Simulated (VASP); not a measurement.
# YSb (R3m) in VASP: notebook

One crystal, YSb, is run at these levels: HSE06, PBE; tasks: single point.

Everything below comes from runs of VASP 6.6.1. Logs are shortened: lines on timing, memory, paths and dates and some standing lists are left out, and cuts for length are marked.

## Step 1: The cell of the first run

The structure is trigonal, space group R3m (No. 160). The conventional cell has a = 5.035 Å, b = 5.035 Å, c = 11.526 Å, α = 90.00°, β = 90.00°, γ = 120.00°. Y (site symmetry 3m) is surrounded by 4 Sb at 3.00 to 3.03 Å. Sb (site symmetry 3m) is surrounded by 4 Y at 3.00 to 3.03 Å.

The cell was built by a generator and needn't be a form met in nature.

## Step 2: Single point, HSE06 (epitaxial_111 strain +2.7%)

The input, POSCAR:

```
YSb
1.0
   -0.1555174763      3.4049979013      3.4049979013
    3.4049979013     -0.1555174763      3.4049979013
    3.4049979013      3.4049979013     -0.1555174763
Y Sb
1 1
Direct
   -0.0053557817     -0.0053557817     -0.0053557817
    0.2553557817      0.2553557817      0.2553557817
```

The input, INCAR.step1:

```
SYSTEM = YSb
PREC = Accurate ; ENCUT = 520
EDIFF = 1E-5 ; ISMEAR = 0
SIGMA = 0.01 ; LREAL = .False.
LASPH = .True. ; NELM = 100
ALGO = Normal ; ISIF = 2
LWAVE = .True. ; GGA = PE
NBANDS = 15
```

The input, INCAR.step2:

```
SYSTEM = YSb
PREC = Accurate ; ENCUT = 520
EDIFF = 1E-7 ; ISMEAR = 0
SIGMA = 0.01 ; LREAL = .False.
LASPH = .True. ; NELM = 100
ALGO = Normal ; ISIF = 2
LWAVE = .False. ; LCHARG = .True.
GGA = PE ; LHFCALC = .True.
HFSCREEN = 0.2079 ; PRECFOCK = Normal
LELF = .True. ; LVHAR = .True.
ISTART = 1 ; NBANDS = 15
```

The input, KPOINTS:

```
Automatic mesh
0
Gamma
  4 4 4
  0 0 0
```

Potentials or basis: VASP PAW PBE potentials, release 64 (Y_sv, Sb).

Run with:

```console
$ cat potpaw_PBE.64/Y_sv/POTCAR potpaw_PBE.64/Sb/POTCAR > POTCAR
$ cp INCAR.step1 INCAR
$ mpirun -np 1 vasp_std > vasp.out
$ cp INCAR.step2 INCAR
$ mpirun -np 1 vasp_std > vasp.out
```

OUTCAR:

```text
SYSTEM = YSb
   PREC = Accurate
   ENCUT = 520
   EDIFF = 1E-7
   ISMEAR = 0
   LREAL = .False.
   LASPH = .True.
   NELM = 100
   ISIF = 2
   GGA = PE
   LHFCALC = .True.
   HFSCREEN = 0.2079
   PRECFOCK = Normal
   ISTART = 1

 ion  position               nearest neighbor table
   1  0.995  0.995  0.995-   2 3.00   2 3.03   2 3.03   2 3.03
   2  0.255  0.255  0.255-   1 3.00   1 3.03   1 3.03   1 3.03

  LATTYP: Found a trigonal (rhomboedric) cell.
 ALAT       =     4.8179048456
 COS(alpha) =     0.4538533239

  Lattice vectors:

 A1 = (  -0.1555174763,   3.4049979013,   3.4049979013)
 A2 = (   3.4049979013,  -0.1555174763,   3.4049979013)
 A3 = (   3.4049979013,   3.4049979013,  -0.1555174763)

Analysis of symmetry for initial positions (statically):
=====================================================================
 Subroutine PRICEL returns:
 Original cell was already a primitive cell.

 Routine SETGRP: Setting up the symmetry group for a
 trigonal (rhombohedral) supercell.

 Subroutine GETGRP returns: Found  6 space group operations
 (whereof  6 operations were pure point group operations)
 out of a pool of 12 trial point group operations.

The static configuration has the point symmetry C_3v.

Analysis of symmetry for dynamics (positions and initial velocities):
=====================================================================
 Subroutine PRICEL returns:
 Original cell was already a primitive cell.

 Routine SETGRP: Setting up the symmetry group for a
 trigonal (rhombohedral) supercell.

 Subroutine GETGRP returns: Found  6 space group operations
 (whereof  6 operations were pure point group operations)
 out of a pool of 12 trial point group operations.

The dynamic configuration has the point symmetry C_3v.

 Subroutine INISYM returns: Found  6 space group operations
 (whereof  6 operations are pure point group operations),
 and found     1 'primitive' translations

----------------------------------------------------------------------------------------

                                     Primitive cell

  volume of cell :      84.3606

  direct lattice vectors                    reciprocal lattice vectors
    -0.155517476  3.404997901  3.404997901    -0.137147231  0.143710986  0.143710986
     3.404997901 -0.155517476  3.404997901     0.143710986 -0.137147231  0.143710986
     3.404997901  3.404997901 -0.155517476     0.143710986  0.143710986 -0.137147231

  length of vectors
     4.817904846  4.817904846  4.817904846     0.245183723  0.245183723  0.245183723

  position of ions in fractional coordinates (direct lattice)
     0.994644218  0.994644218  0.994644218
     0.255355782  0.255355782  0.255355782

  ion indices of the primitive-cell ions
   primitive index   ion index
                 1           1
                 2           2

----------------------------------------------------------------------------------------

 KPOINTS: Automatic mesh

Automatic generation of k-mesh.
 Grid dimensions read from file:
 generate k-points for:    4    4    4

 Generating k-lattice:

  Cartesian coordinates                     Fractional coordinates (reciprocal lattice)
    -0.034286808  0.035927746  0.035927746     0.250000000  0.000000000  0.000000000
     0.035927746 -0.034286808  0.035927746     0.000000000  0.250000000  0.000000000
     0.035927746  0.035927746 -0.034286808     0.000000000  0.000000000  0.250000000

  Length of vectors
     0.061295931  0.061295931  0.061295931

  Shift w.r.t. Gamma in fractional coordinates (k-lattice)
     0.000000000  0.000000000  0.000000000

 Subroutine IBZKPT returns following result:
 ===========================================

 Found     13 irreducible k-points:

 Following reciprocal coordinates:
            Coordinates               Weight
  0.000000  0.000000  0.000000      1.000000
  0.250000  0.000000 -0.000000      6.000000
  0.500000  0.000000 -0.000000      3.000000
  0.250000  0.250000  0.000000      6.000000
  0.500000  0.250000  0.000000     12.000000
 -0.250000  0.250000  0.000000      6.000000
  0.500000  0.500000  0.000000      3.000000
  0.250000  0.250000  0.250000      2.000000
  0.500000  0.250000  0.250000      6.000000
 -0.250000  0.250000  0.250000      6.000000
  0.500000  0.500000  0.250000      6.000000
 -0.250000  0.500000  0.250000      6.000000
  0.500000  0.500000  0.500000      1.000000
   k-points           NKPTS =     13   k-points in BZ     NKDIM =     64   number of bands    NBANDS=     15
   number of dos      NEDOS =    301   number of ions     NIONS =      2
   total plane-waves  NPLWV =  46656
   dimension x,y,z NGX =    36 NGY =   36 NGZ =   36
   dimension x,y,z NGXF=    72 NGYF=   72 NGZF=   72
   ions per type =               1   1
   NGX,Y,Z   is equivalent  to a cutoff of  12.42, 12.42, 12.42 a.u.
   NGXF,Y,Z  is equivalent  to a cutoff of  24.84, 24.84, 24.84 a.u.
 SYSTEM =  YSb
   PREC   = accura    normal or accurate (medium, high low for compatibility)
   ISTART =      1    job   : 0-new  1-cont  2-samecut
   ICHARG =      0    charge: 1-file 2-atom 10-const
   ISPIN  =      1    spin polarized calculation?
   LNONCOLLINEAR =      F non collinear calculations
   LSORBIT =      F    spin-orbit coupling
   LASPH  =      T    aspherical Exc in radial PAW
   ENCUT  =  520.0 eV  38.22 Ry    6.18 a.u.   8.96  8.96  8.96*2*pi/ulx,y,z
   NELM   =    100;   NELMIN=  2; NELMDL=  0     # of ELM steps
   EDIFF  = 0.1E-06   stopping-criterion for ELM
   LREAL  =      F    real-space projection
   EDIFFG = 0.1E-05   stopping-criterion for IOM
   NSW    =      0    number of steps for IOM
   IBRION =     -1    ionic relax: 0-MD 1-quasi-New 2-CG
   NFREE  =      0    steps in history (QN), initial steepest desc. (CG)
   ISIF   =      2    stress and relaxation
   ISYM   =      3    0-nonsym 1-usesym 2-fastsym
   POTIM  = 0.5000    time-step for ionic-motion
   TEBEG  =    0.0;   TEEND  =   0.0 temperature during run
   PSTRESS=    0.0 pullay stress
   NELECT =      16.0000    total number of electrons
   NUPDOWN=      -1.0000    fix difference up-down
   EMIN   =  10.00;   EMAX   =-10.00  energy-range for DOS
   EFERMI =   0.00;   METHOD = LEGACY
   ISMEAR =     0;   SIGMA  =   0.01  broadening in eV -4-tet -1-fermi 0-gaus
   EFERMI_NEDOS =   21; number of points for ismear=-14 and -15
   IALGO  =     38    algorithm
   IMIX   =      1    mixing-type and parameters
     AMIX     =   0.40;   BMIX     =  1.00
     AMIX_MAG =   1.60;   BMIX_MAG =  1.00
  volume/ion in A,a.u.               =      42.18       284.65
  Fermi-wavevector in a.u.,A,eV,Ry     =   0.940593  1.777462 12.037272  0.884715
  Thomas-Fermi vector in A             =   2.068020
   LORBIT       =      0    0 simple, 1 ext, 2 COOP (PROOUT), +10 PAW based schemes
   GGA     = PE    functional components
   LHFCALC =     T    Hartree Fock is set to
   PRECFOCK=normal    Normal, Fast or Accurate (Low or Medium for compatibility)
   ENCUT4O =  -1.0   cutoff for four orbital integrals eV
   NKREDX  =     1    reduce k-point grid by
   NKREDY  =     1    reduce k-point grid by
   NKREDZ  =     1    reduce k-point grid by
   AEXX    =    0.2500 exact exchange contribution
   HFSCREEN=    0.2079 screening length (either q_TF or 0.3 A-1)
   HFSCREENC=   0.2079 screening length for correlation (either q_TF or 0.3 A-1)
   ENCUTFOCK=  -1.0 apply spherical cutoff to Coloumb kernel
   IVDW    =     0    specifies the selected vdW correction
   LEPSILON=     F    determine dielectric tensor
   LRPA    =     F    only Hartree local field effects (RPA)
 non-spin polarized calculation
 Gauss-broadening in eV      SIGMA  =   0.01
  energy-cutoff  :      520.00
  volume of cell :       84.36
 maximum number of plane-waves:      2300
  NGX = 28; NGY = 28; NGZ = 28

 number of electron      16.0000000 magnetization

 Free energy of the ion-electron system (eV)
  ---------------------------------------------------
  ext. energy  EPLUGINS =         0.00000000
  ---------------------------------------------------
  free energy    TOTEN  =       -14.06884553 eV

  energy without entropy =      -14.06884553  energy(sigma->0) =      -14.06884553

 E-fermi :   1.4133     XC(G=0):  -6.7001

 val. band max:        1.2650955522   @ k =   0.5000   0.5000   0.0000
 cond. band min:       3.2892578413   @ k =   0.5000   0.5000   0.0000
 fundamental gap:      2.0241622891
 Fermi energy:         1.4132675001

 k-point     1 :       0.0000    0.0000    0.0000
  band No.  band energies     occupation
      1     -44.3094      2.00000
      2     -22.9005      2.00000
      3     -22.8941      2.00000
      4     -22.8941      2.00000
      5      -7.4655      2.00000
      6       0.5744      2.00000
      7       0.5744      2.00000
      8       0.9193      2.00000
      9       4.6357      0.00000
     10       4.8713      0.00000
     11       4.8713      0.00000
     12       7.9497      0.00000
     13       8.3711      0.00000
     14       8.3711      0.00000
     15       8.8140      0.00000

 k-point     2 :       0.2500    0.0000   -0.0000
  band No.  band energies     occupation
      1     -44.3087      2.00000
      2     -22.9176      2.00000
      3     -22.9024      2.00000
      4     -22.8974      2.00000
      5      -7.1781      2.00000
      6      -0.1733      2.00000
      7       0.7676      2.00000
      8       0.9750      2.00000
      9       4.6568      0.00000
     10       4.8209      0.00000
     11       5.8406      0.00000
     12       6.3166      0.00000
     13       7.3778      0.00000
     14       7.8505      0.00000
     15       8.6878      0.00000
[... 167 lines left out ...]
      3     -22.9181      2.00000
      4     -22.9134      2.00000
      5      -6.6349      2.00000
      6      -0.0617      2.00000
      7       0.0451      2.00000
      8       1.0544      2.00000
      9       3.4082      0.00000
     10       4.6496      0.00000
     11       5.3834      0.00000
     12       5.8158      0.00000
     13       6.7034      0.00000
     14       9.5158      0.00000
     15       9.6582      0.00000

 k-point    13 :       0.5000    0.5000    0.5000
  band No.  band energies     occupation
      1     -44.3076      2.00000
      2     -22.9487      2.00000
      3     -22.9038      2.00000
      4     -22.9038      2.00000
      5      -6.7973      2.00000
      6      -0.5066      2.00000
      7       0.7407      2.00000
      8       0.7407      2.00000
      9       4.8633      0.00000
     10       5.1644      0.00000
     11       5.1644      0.00000
     12       6.3224      0.00000
     13       6.3792      0.00000
     14       6.3792      0.00000
     15      10.4756      0.00000

------------------------ aborting loop because EDIFF is reached ----------------------------------------

  FORCE on cell =-STRESS in cart. coord.  units (eV):
  Direction    XX          YY          ZZ          XY          YZ          ZX
  --------------------------------------------------------------------------------------
  -------------------------------------------------------------------------------------
  Total       -0.5018330     -0.5018330     -0.5018330      0.1626890      0.1626890      0.1626890
  in kB       -9.5308158     -9.5308158     -9.5308158      3.0897896      3.0897896      3.0897896
  external PRESSURE =      -9.5308158 kB  Pullay stress =       0.0000000 kB

 VOLUME and BASIS-vectors are now :
 -----------------------------------------------------------------------------
  energy-cutoff  :      520.00
  volume of cell :       84.36
      direct lattice vectors                 reciprocal lattice vectors
    -0.155517476  3.404997901  3.404997901    -0.137147231  0.143710986  0.143710986
     3.404997901 -0.155517476  3.404997901     0.143710986 -0.137147231  0.143710986
     3.404997901  3.404997901 -0.155517476     0.143710986  0.143710986 -0.137147231

 POSITION                                       TOTAL-FORCE (eV/Angst)
 -----------------------------------------------------------------------------------
      6.61884      6.61884      6.61884         0.009452      0.009452      0.009452
      1.69926      1.69926      1.69926        -0.009452     -0.009452     -0.009452
 -----------------------------------------------------------------------------------
    total drift:                               -0.000380     -0.000380     -0.000383

  FREE ENERGIE OF THE ION-ELECTRON SYSTEM (eV)
  ---------------------------------------------------
  free  energy   TOTEN  =       -14.0688455331 eV

  energy  without entropy=      -14.0688455331  energy(sigma->0) =      -14.06884553
```

Wall time 31 min (1 thread of Intel Xeon Platinum 8488C (Sapphire Rapids), shared host); peak memory 0.34 GiB.

What came out:

- Free energy: -14.0688 eV
- Pressure: -1.0 GPa
- Largest force: 0.016 eV/Å
- Band gap on the k mesh: 2.02 eV, direct

Forces in eV/Å, atoms in the order of the input:
```
Y    0.009  0.009  0.009
Sb  -0.009 -0.009 -0.009
```

Caveat: the PAW data sets were made with another functional, which shifts forces and pressure a little; spin-orbit coupling is left out, which moves the levels of the heavy elements. A k mesh can miss the band edges.

## Step 3: Single point, PBE (shear_xy strain +3.6%)

The input, INCAR:

```
SYSTEM = YSb
PREC = Accurate ; ENCUT = 520
EDIFF = 1E-6 ; ISMEAR = -1
SIGMA = 0.02 ; LREAL = .False.
LASPH = .True. ; NELM = 100
ALGO = Normal ; ISIF = 2
LWAVE = .False. ; LCHARG = .True.
GGA = PE ; LELF = .True.
LVHAR = .True. ; NBANDS = 15
```

The input, KPOINTS:

```
regular mesh
0
Gamma
  6 6 6
  0 0 0
```

The input, POSCAR:

```
YSb
1.0
    0.0627755000      3.4682596704      3.4682596704
    3.4682596704      0.0627755000      3.4682596704
    3.5310351704      3.5310351704      0.0000000000
Y Sb
1 1
Direct
    0.0040043971      0.0040043971     -0.0040043971
    0.2459956029      0.2459956029      0.2540043971
```

Potentials or basis: VASP PAW PBE potentials, release 64 (Y_sv, Sb).

Run with:

```console
$ cat potpaw_PBE.64/Y_sv/POTCAR potpaw_PBE.64/Sb/POTCAR > POTCAR
$ mpirun -np 1 vasp_std > vasp.out
```

Run time: 70 s. Hardware: 1 thread of Intel Xeon Platinum 8488C (Sapphire Rapids), shared host; peak memory 0.27 GiB.

The run converged. Its results:

```
Free energy            : -11.8276 eV
Pressure               : 0.2 GPa
Largest force          : 0.008 eV/Å
Band gap on the k mesh : 1.34 eV, direct
```

Forces on the atoms (eV/Å):
```
Y    0.000  0.000  0.008
Sb   0.000  0.000 -0.008
```

Stress tensor (GPa, compression positive):
```
 0.25 -0.22  0.00
-0.22  0.25  0.00
 0.00  0.00  0.20
```

Levels at points of the mesh, in eV from the valence-band top:
| k point | band 5 | band 6 | band 7 | band 8 | band 9 | band 10 | band 11 | band 12 |
| --- | --- | --- | --- | --- | --- | --- | --- | --- |
| (0.00, 0.00, 0.00) | -8.01 | -0.71 | -0.63 | -0.54 | 2.64 | 2.65 | 2.71 | 5.95 |
| (0.50, 0.00, 0.00) | -7.45 | -1.75 | -0.46 | -0.43 | 2.68 | 2.82 | 2.98 | 4.15 |
| (0.50, 0.50, 0.00) | -7.28 | -1.95 | -0.20 | 0.00 | 1.34 | 2.53 | 3.24 | 3.37 |
| (0.00, 0.00, 0.50) | -7.47 | -1.84 | -0.38 | -0.34 | 2.62 | 2.82 | 2.93 | 4.14 |
| (0.50, 0.00, 0.50) | -7.28 | -1.95 | -0.11 | -0.11 | 1.34 | 2.53 | 3.23 | 3.40 |

Caveat: spin-orbit coupling is left out, which moves the levels of the heavy elements.
